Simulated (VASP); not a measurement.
Here is a VASP 6.6.1 calculation.

Contents of INCAR:

```
SYSTEM = CoS
  PREC = Accurate
  ENCUT = 520
  EDIFF = 1E-6
  ISMEAR = 0
  SIGMA = 0.05
  LREAL = .False.
  LASPH = .True.
  NELM = 100
  ALGO = Normal
  ISIF = 2
  LWAVE = .False.
  LCHARG = .False.
  ISPIN = 2
  MAGMOM = 2 0
  LORBIT = 11
  NUPDOWN = 1
  LMAXMIX = 4
  LDAU = .True.
  LDAUTYPE = 2
  LDAUL = 2 -1
  LDAUU = 6 0
  LDAUJ = 0 0
  LDAUPRINT = 1
```

The input KPOINTS:

```
Automatic mesh
0
Gamma
  6 6 6
  0 0 0
```

File POSCAR:

```
CoS
1.0
    3.1097975700      0.0000000000      0.0000000000
    0.0000000000      3.1097975700      0.0000000000
    0.0000000000      0.0000000000      3.1097975700
Co S
1 1
Direct
    0.0000000000      0.0000000000      0.0000000000
    0.5000000000      0.5000000000      0.5000000000
```

Potentials or basis: VASP PAW LDA potentials, release 64 (Co, S).

Launch:

```bash
$ cat potpaw_LDA.64/Co/POTCAR potpaw_LDA.64/S/POTCAR > POTCAR
$ mpirun -np 1 vasp_std > vasp.out
```

**Question.** Estimate the pressure.

**Answer.** -28.6 GPa.

Eigenvalues of the final occupation matrices:
| site | spin | trace | eigenvalues |
| --- | --- | --- | --- |
| site 1 d | 1 | 4.50 | 0.87 0.87 0.87 0.94 0.94 |
| site 1 d | 2 | 3.03 | 0.60 0.60 0.60 0.62 0.62 |

Caveat: the pressure on the cell as given is tens of GPa; the total moment is fixed, so each spin has its own Fermi level; a cell with one magnetic atom can't hold antiferromagnetic order, which such compounds often take. The state reached can hang on the start; a lower one may exist.

The LDA+U single point behind this (2 atoms in its input) took 11 s of wall time on one MPI rank of Intel Xeon 6975P-C (Granite Rapids). The host was shared with other jobs.
